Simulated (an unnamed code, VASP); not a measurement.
# CuF in two plane-wave programs

Aim: how closely do two programs agree when they are given the same cell, functional and k mesh? The cell is generated by rule, not measured, and may not be a known phase. The cell is taken from a series of runs on this material, whose earlier steps may have relaxed or scaled it; both programs get it as it stands.

Program: the unnamed code. Level of theory: plane waves, with VASP 6.6.1 beside it; single point at r2SCAN. Results are calculated unless marked as measured.

The structure was built from a prototype and need not be the compound's stable phase.

**1. The starting structure**

The structure is orthorhombic, space group Pmma (No. 51). The conventional cell has a = 5.477 Å, b = 2.738 Å, c = 2.738 Å, α = 90.00°, β = 90.00°, γ = 90.00°. Cu has 8 F at 2.35 to 2.39 Å nearest. Nearest to F lie 8 Cu at 2.35 to 2.39 Å. Farther neighbours and most contacts between anions are not listed.

Coordinates:

```xyz
4
Lattice="2.7385 0.0000 0.0000 0.0000 2.7385 0.0000 0.0000 0.0000 5.4769" Properties=species:S:1:pos:R:3 pbc="T T T"
Cu    0.0000    0.0000    0.0000
Cu    0.0000    0.0000    2.7385
F     1.3692    1.3292    1.3692
F     1.3692    1.4092    4.1077
```

**2. VASP: single point, r2SCAN**

With cell and atoms fixed, the geometry can't cause a difference; cores, projectors, grids and the points listed under the comparison can.

Lines of VASP's logs that name or quote its potential files are left out.

File INCAR:

```
SYSTEM = CuF
PREC = Accurate
ENCUT = 660
EDIFF = 1E-06
NELM = 120
ISMEAR = 1
SIGMA = 0.15
LREAL = .FALSE.
ALGO = Normal
METAGGA = R2SCAN
LASPH = .TRUE.
NBANDS = 24
LORBIT = 11
LWAVE = .FALSE.
LCHARG = .FALSE.
ISIF = 2
GGA_COMPAT = .FALSE.
LMIXTAU = .TRUE.
KPAR = 2
```

File POSCAR:

```
CuF
1.0
    2.7384665451      0.0000000000      0.0000000000
    0.0000000000      2.7384665451      0.0000000000
    0.0000000000      0.0000000000      5.4769330902
Cu F
2 2
Direct
    0.0000000000      0.0000000000      0.0000000000
    0.0000000000      0.0000000000      0.5000000000
    0.5000000000      0.4853932851      0.2500000000
    0.5000000000      0.5146067149      0.7500000000
```

File KPOINTS:

```
Automatic mesh
0
Gamma
14 14 8
0 0 0
```

The projector-augmented-wave data sets are Cu and F (PBE family, release 64).

Command:

```console
> mpirun -np 2 vasp_std
```

Numbers of over 12 decimals in the logs are rounded to 6 here.

What it wrote:

```text
[banner, memory and clock lines left out]
running    2 mpi-ranks, on    1 nodes
 distrk:  each k-point on    1 cores,    2 groups
 distr:  one band on    1 cores,    1 groups

 POSCAR found type information on POSCAR CuF
 POSCAR found :  2 types and       4 ions
|                                                                             |
|               ----> ADVICE to this user running VASP <----                  |
|                                                                             |
|     You enforced a specific xc type in the INCAR file but a different       |
|     [... a line on the potential file left out ...]
|     I HOPE YOU KNOW WHAT YOU ARE DOING!                                     |
|                                                                             |

 LDA part: xc-table for (None), standard interpolation
 POSCAR, INCAR and KPOINTS ok, starting setup
 FFT: planning ... GRIDC
 FFT: planning ... GRID_SOFT
 FFT: planning ... GRID
 WAVECAR not read
 entering main loop
       N       E                     dE             d eps       ncg     rms          rms(c)
DAV:   1     0.349856227675E+03    0.34986E+03   -0.21621E+04 16464   0.293E+03
DAV:   2     0.494788038284E+01   -0.34491E+03   -0.32561E+03 15792   0.494E+02
DAV:   3    -0.400168361845E+02   -0.44965E+02   -0.43334E+02 19512   0.196E+02
DAV:   4    -0.412200681079E+02   -0.12032E+01   -0.12001E+01 18448   0.334E+01
DAV:   5    -0.412342926260E+02   -0.14225E-01   -0.14224E-01 19680   0.327E+00    0.909E+00
DAV:   6    -0.352167255978E+02    0.60176E+01   -0.19256E+01 20552   0.901E+01    0.849E+00
DAV:   7    -0.304018031111E+02    0.48149E+01   -0.35607E+00 20464   0.516E+01    0.312E+00
DAV:   8    -0.313093390180E+02   -0.90754E+00   -0.12522E+00 20800   0.225E+01    0.792E-01
DAV:   9    -0.311667852668E+02    0.14255E+00   -0.29537E-01 17672   0.772E+00    0.102E+00
DAV:  10    -0.314964276963E+02   -0.32964E+00   -0.39366E-01 20168   0.975E+00    0.693E-01
DAV:  11    -0.314991780859E+02   -0.27504E-02   -0.10577E-02 20880   0.119E+00    0.524E-01
DAV:  12    -0.315038852855E+02   -0.47072E-02   -0.88768E-03 21384   0.152E+00    0.244E-01
DAV:  13    -0.315034278869E+02    0.45740E-03   -0.17500E-03 22816   0.505E-01    0.166E-01
DAV:  14    -0.315031557219E+02    0.27217E-03   -0.25925E-04 20992   0.307E-01    0.121E-01
DAV:  15    -0.315030413721E+02    0.11435E-03   -0.10505E-03 20632   0.501E-01    0.390E-02
DAV:  16    -0.315030727787E+02   -0.31407E-04   -0.42971E-05 18920   0.906E-02    0.304E-02
DAV:  17    -0.315030717883E+02    0.99042E-06   -0.33211E-05 23752   0.821E-02    0.834E-03
DAV:  18    -0.315030693918E+02    0.23965E-05   -0.51114E-06 16920   0.391E-02    0.323E-03
DAV:  19    -0.315030693902E+02    0.15916E-08   -0.10041E-06 10552   0.119E-02
   1 F= -.31503069E+02 E0= -.31508203E+02  d E =0.154003E-01
```

From OUTCAR (step 2):

```text
ion  position               nearest neighbor table
   1  0.000  0.000  0.000-   3 2.35   4 2.35   3 2.35   4 2.35   2 2.74   2 2.74
   2  0.000  0.000  0.500-   3 2.35   4 2.35   3 2.35   4 2.35   1 2.74   1 2.74
   3  0.500  0.485  0.250-   1 2.35   2 2.35   1 2.35   2 2.35
   4  0.500  0.515  0.750-   1 2.35   2 2.35   1 2.35   2 2.35

  LATTYP: Found a simple tetragonal cell.
 ALAT       =     2.7384665451
 C/A-ratio  =     2.0000000000

 Subroutine GETGRP returns: Found  8 space group operations
 (whereof  4 operations were pure point group operations)

The static configuration has the point symmetry C_2h.
 The point group associated with its full space group is D_2h.

 Found    320 irreducible k-points:

   k-points           NKPTS =    320   k-points in BZ     NKDIM =    320   number of bands    NBANDS=     24

   dimension x,y,z NGX =    24 NGY =   24 NGZ =   48
   dimension x,y,z NGXF=    48 NGYF=   48 NGZF=   96

   ENCUT  =  660.0 eV  48.51 Ry    6.96 a.u.   5.74  5.74 11.47*2*pi/ulx,y,z

   NELECT =      36.0000    total number of electrons

 k-points in reciprocal lattice and weights: Automatic mesh
   0.00000000  0.00000000  0.00000000       0.001
   0.07142857  0.00000000  0.00000000       0.001
   0.00000000  0.07142857  0.00000000       0.001
   0.14285714  0.00000000  0.00000000       0.001
   0.00000000  0.14285714  0.00000000       0.001
   0.21428571  0.00000000  0.00000000       0.001
   0.00000000  0.21428571  0.00000000       0.001
   0.28571429  0.00000000  0.00000000       0.001
   0.00000000  0.28571429  0.00000000       0.001
[...]
-0.42857143  0.50000000  0.50000000       0.001
   0.50000000  0.50000000  0.50000000       0.001

 average (electrostatic) potential at core
       1 -69.9323       2 -69.9323       3 -79.5164       4 -79.5164

 E-fermi :   4.8728

 k-point     1 :       0.0000    0.0000    0.0000
  band No.  band energies     occupation
    ...
     15       4.4760      2.00118
     16       4.4878      2.00171
     17       4.5276      2.00536
     18       4.6548      2.05932
     19       4.6614      2.06282
     20       9.6035      0.00000
     21      10.1679      0.00000
     22      20.8699      0.00000
     23      20.8819      0.00000
     24      22.3379      0.00000

 k-point     2 :       0.0714    0.0000    0.0000
  band No.  band energies     occupation
    ...
     15       4.4825      2.00145
     16       4.4892      2.00179
     17       4.5056      2.00291
     18       4.5795      2.01843
     19       4.6322      2.04575
     20       9.8297      0.00000
     21      10.1476      0.00000
     22      19.8795      0.00000
     23      20.9341      0.00000
     24      21.4830      0.00000

 k-point     3 :       0.0000    0.0714    0.0000
  band No.  band energies     occupation
    ...
     15       4.4783      2.00127
     16       4.4945      2.00210
     17       4.5044      2.00281
     18       4.5672      2.01412
     19       4.6385      2.04965
     20       9.8297      0.00000
     21      10.1479      0.00000
     22      19.8762      0.00000
     23      20.9246      0.00000
     24      21.4645      0.00000

  Total       -0.0312501     -0.0245361     -0.0297516      0.0000000     -0.0000000      0.0000000
  in kB       -1.2190185     -0.9571147     -1.1605613      0.0000000     -0.0000000      0.0000000
  external PRESSURE =      -1.1122315 kB  Pullay stress =       0.0000000 kB

  energy-cutoff  :      660.00
  volume of cell :       41.07
      direct lattice vectors                 reciprocal lattice vectors
     2.738466545  0.000000000  0.000000000     0.365167872  0.000000000  0.000000000
     0.000000000  2.738466545  0.000000000     0.000000000  0.365167872  0.000000000
     0.000000000  0.000000000  5.476933090     0.000000000  0.000000000  0.182583936

 POSITION                                       TOTAL-FORCE (eV/Angst)
 -----------------------------------------------------------------------------------
      0.00000      0.00000      0.00000         0.000000      0.000000     -0.000000
      0.00000      0.00000      2.73847         0.000000      0.000000     -0.000000
      1.36923      1.32923      1.36923         0.000000     -0.044428      0.000000
      1.36923      1.40923      4.10770         0.000000      0.044428     -0.000000
 -----------------------------------------------------------------------------------
    total drift:                                0.000000      0.000000      0.000000

  FREE ENERGIE OF THE ION-ELECTRON SYSTEM (eV)
  ---------------------------------------------------
  free  energy   TOTEN  =       -31.5030693902 eV

  energy  without entropy=      -31.5184696968  energy(sigma->0) =      -31.50820283

 total charge
# of ion       s       p       d       tot
------------------------------------------
    1        0.198   0.150   9.452   9.800
    2        0.198   0.150   9.452   9.800
    3        1.749   4.318   0.000   6.066
    4        1.749   4.318   0.000   6.066
--------------------------------------------------
tot          3.894   8.936  18.904  31.734

[... 3 further parts left out ...]
```

This run has no spin polarisation, although Cu can carry a moment. The PAW data sets were made with PBE, which is usual practice but a small mismatch for other functionals. Oxides and halides of Cu are often magnetic insulators, and a metal at this level, without U or exact exchange, may be an artefact.

**3. The unnamed code: single point, r2SCAN**

The unnamed code runs on its default PAW (the set named soft_2) files.

The same cell, functional, mesh and smearing now go to the unnamed code, which takes its cutoff from its data sets.

File input.yaml:

```yaml
crystal:
  lattice:
    - [2.7384665451, 0.0, 0.0]
    - [0.0, 2.7384665451, 0.0]
    - [0.0, 0.0, 5.4769330902]
  atoms:
    - { symbol: Cu, position: [0.0, 0.0, 0.0] }
    - { symbol: Cu, position: [0.0, 0.0, 0.5] }
    - { symbol: F, position: [0.5, 0.4853932851, 0.25] }
    - { symbol: F, position: [0.5, 0.5146067149, 0.75] }
kpoints:
  mp_grid: { grid: [14, 14, 8] }
hamiltonian:
  xc: r2scan
scf:
  occupations: { method: methfessel_paxton, width: 0.15 }
output:
  forces: true
  stress: true
  eigenvalues: true
```

Command:

```console
> dft run input.yaml --threads 4 --pin off --max-ram 7168MiB --backend cpu --events-out ev --progress --plain --runs-dir out
```

What it wrote:

```text
Engine: dft, aarch64-unknown-linux-gnu
Pseudopotentials: kind: paw
Pseudopotential: Cu, paw, valence charge 19, recommended cutoff 500 eV (meta_gga), Cu.paw
Pseudopotential: F, paw, valence charge 7, recommended cutoff 500 eV (meta_gga), F.paw
Functional definition: r2SCAN
  parameter k0 = 0.174
  parameter k1 = 0.065
  parameter a1 = 4.9479
  exchange = r2scan_x(k0 = k0, k1 = k1, a1 = a1)
  correlation = r2scan_c
Crystal: 4 atoms, lattice volume = 41.073 Å³
Basis set: ecut = 500 eV, 983 PW (Γ), exchange–correlation on 80×80×160 points (64 copies of the dense FFT grid, shifted against one another)
Bands: 32, of which v1, the nominal top of the filled ones, is band 26 counted from 1 (25 counted from 0)
Symmetry: 8 space group operations
Space group: Pmma (ITA 51), of the structure as read, at distance tolerance 3.5e-5 Å
k-points: 320 of 1568
Non-local potential: Cu, projectors of the file, l = 0: 3, l = 1: 2, l = 2: 3, l = 3: 1
Non-local potential: F, projectors of the file, l = 0: 2, l = 1: 2, l = 2: 1
PAW form: soft (Blöchl's): semilocal exchange-correlation on the pseudo side does not see the compensation charge
PAW frozen core: Cu, regenerated for the run's functional (the file was generated under x = pbe(κ = 0.804, μ = 0.219515), c = pbe(β = 0.066725))
PAW frozen core: F, regenerated for the run's functional (the file was generated under x = pbe(κ = 0.804, μ = 0.219515), c = pbe(β = 0.066725))
PAW one-centre angular grid: Cu, 590 points (default); XC on 160 Gauss nodes
PAW one-centre angular grid: F, 302 points (default); XC on 160 Gauss nodes
Initial density: superposition of atomic densities (neutral atoms: chi_scale 0, normalization atom), corrected by the library's trained network
Initial wavefunctions: pseudopotential atomic-orbital guess
Functional: x = r2scan, c = r2scan; τ floored in thin density (d = 2e-4 eV/Å³)
SCF iter   1: F=—  HF=-14879.824805 eV  |F-HF|=—  |Δ(HF+E_count)|=         —  Δρ=4.44e-2  dr2=4.48e-1  dr2_τ=3.80e-2  ethr=1.77e-3  ⟨swp⟩=4.5  Hψ=34466  notcnv=0  defer=6
preconditioner: auto → Kerker (q_TF=auto, 2.838 Å⁻¹)  [metal: Δε(μ)=0.002 eV  Ē_g=13.814 eV  σ=0.150 eV  W_gap=0.01  n_scr=16 (ndim 8)  ℏωp=34.8 eV  f_vac=0.000  D(μ)=2.88/eV (n_scr^D=38)]
SCF iter   2: F=—  HF=-14879.798494 eV  |F-HF|=—  |Δ(HF+E_count)|=   2.63e-2  S|Δr|=    0.00e0  Δρ=1.30e-2  dr2=3.49e-2  dr2_τ=6.83e-3  ethr=8.61e-4  ⟨swp⟩=2.0  Hψ=17476  notcnv=0  defer=444
SCF iter   3: F=—  HF=-14879.773260 eV  |F-HF|=—  |Δ(HF+E_count)|=   2.52e-2  S|Δr|=    0.00e0  Δρ=1.27e-2  dr2=4.14e-2  dr2_τ=8.17e-4  ethr=6.71e-5  ⟨swp⟩=2.0  Hψ=19539  notcnv=0  defer=444
SCF iter   4: F=—  HF=-14879.765502 eV  |F-HF|=—  |Δ(HF+E_count)|=   7.76e-3  S|Δr|=    0.00e0  Δρ=3.88e-3  dr2=4.62e-3  dr2_τ=2.25e-4  ethr=6.71e-5  ⟨swp⟩=1.0  Hψ=12805  notcnv=0  defer=439
SCF iter   5: F=—  HF=-14879.764983 eV  |F-HF|=—  |Δ(HF+E_count)|=   5.19e-4  S|Δr|=    0.00e0  Δρ=1.10e-3  dr2=2.11e-4  dr2_τ=3.53e-5  ethr=8.88e-6  ⟨swp⟩=2.0  Hψ=13050  notcnv=0  defer=439
SCF iter   6: F=—  HF=-14879.765245 eV  |F-HF|=—  |Δ(HF+E_count)|=   2.62e-4  S|Δr|=    0.00e0  Δρ=3.98e-4  dr2=5.39e-5  dr2_τ=2.43e-6  ethr=4.05e-7  ⟨swp⟩=2.0  Hψ=13319  notcnv=0  defer=439
SCF iter   7: F=—  HF=-14879.765227 eV  |F-HF|=—  |Δ(HF+E_count)|=   1.85e-5  S|Δr|=    0.00e0  Δρ=7.95e-5  dr2=1.04e-6  dr2_τ=2.53e-7  ethr=1.04e-7  ⟨swp⟩=2.8  Hψ=16443  notcnv=0  defer=439
SCF iter   8: F=-14879.765227 eV  HF=-14879.765227 eV  |F-HF|=1.47e-9  |Δ(HF+E_count)|=   3.84e-7  S|Δr|=    0.00e0  Δρ=1.47e-5  dr2=6.24e-8  dr2_τ=4.00e-9  ethr=1.92e-10  ⟨swp⟩=7.0  Hψ=44672  notcnv=0
SCF 1 converged in 8 iterations: F = -14879.765227 eV  dr2 = 6.24e-8
  greatest PAW one-centre occupation: 1.001 electrons in one spin orbital (limit 2), on the Cu atom at site 0 (counted from 0), in its partial waves of l = 1
SCF converged after 8 iterations
Stability not checked: this state was not tested for a lower state beside it, because cold or Methfessel-Paxton smearing, or corrected tetrahedra, fill the levels in a way that the test cannot read (fill_not_monotonic; see scf.lower_state_search)
Free energy (F): -14879.765227 eV
Harris-Foulkes:  -14879.765227 eV  (|F-HF|=1.47e-9)
Internal energy: -14879.781535 eV  (E = F + TS)
E sigma→0 (E₀):  -14879.769304 eV
Entropy (-TS):   0.016308 eV (4.077 meV/atom)
Fermi energy:    11.311987 eV
--- Per-component energies (eV) ---
  E_band       = -897.863947
  E_kinetic    = 1017.264937
  E_local      = -9778.801135  (includes V_loc(G=0)·N_el)
  E_nonlocal   = 988.027106
  E_hartree    = 4257.763632
  E_xc         = -318.934826
  E_vxc        = -468.800791  (∫ρ·V_xc dr)
  E_paw        = -3806.431557  (= ΣΔE_a)
  E_vpaw       = -1203.618286  (= ΣTr[D̂ρ^β])
  E_aug_tail   = 0.002166  (compensation charges beyond the density's cutoff)
  E_vtau       = 32.545964  (kinetic-family band-sum trace: ∫τ·v_τ [+ j·A + Jᵃ·Aᵃ] dr)
  E_ewald      = -7238.006860
  E_core_change = -0.664999  (= ΣΔE_core)
  E_smearing   = 0.016308  (= −TS)
  E_closure    = -0.000000  (closes the sum)
  Σ components = -14879.765227   (vs F -14879.765227, Δ=0.00e0)
--- Forces (eV/Å), atoms counted from 1 ---
  atom   1  Cu    -0.00000000     0.00000000    -0.00000000
  atom   2  Cu    -0.00000000     0.00000000     0.00000000
  atom   3  F      0.00000000    -0.04950513     0.00000000
  atom   4  F      0.00000000     0.04950513     0.00000000
  max |Σ_I F_I| component: 6.94e-18 eV/Å
--- Stress (GPa, compression-positive) ---
        0.043369       0.000000       0.000000
        0.000000       0.077344       0.000000
        0.000000       0.000000       0.049578
  P = ⅓ Tr σ = 0.0568 GPa (0.568 kbar)
--- Band table (eV; the first three rows and the last of 320) ---
  k-point 0: bands = [... 22 lower, 10.9216, 10.9324, 10.9728, 11.0990, 11.1057, 16.0775, 16.6297, 27.3429, ... 2 higher]
  k-point 1: bands = [... 22 lower, 10.9272, 10.9314, 10.9711, 11.0926, 11.0978, 15.1145, 17.6976, 26.5199, ... 2 higher]
  k-point 2: bands = [... 22 lower, 10.9423, 10.9435, 10.9679, 11.0763, 11.0793, 14.0314, 19.0882, 25.1210, ... 2 higher]
  k-point 319: bands = [... 22 lower, 10.8755, 10.8755, 11.3278, 11.3278, 17.3491, 17.3491, 19.7498, 19.7498, ... 2 higher]
```

The job ended after 11 s (4 threads of Arm Neoverse V1, shared host).

Reading the cycles: dr2 is the Hartree energy of the density residual (eV), the measure of convergence; HF is the Harris–Foulkes estimate of the energy, which meets the free energy F at convergence.

The run ends at a pressure of 0.06 GPa, with forces up to 0.050 eV/Å.

(Part 1 of 2 ends here.)

[Lines on the potential files, build, host, timing and source positions are cut from VASP's logs without a mark.]

[Logs are printed without paths, hosts, clocks, repeated set-up lines and the standing remarks that a program may print on its own settings, such as how far it seeks lower states.]

[Hosts, paths, dates, database ids (printed as entryN), source tags and the programs' standing remarks are cut or masked in the printed files.]
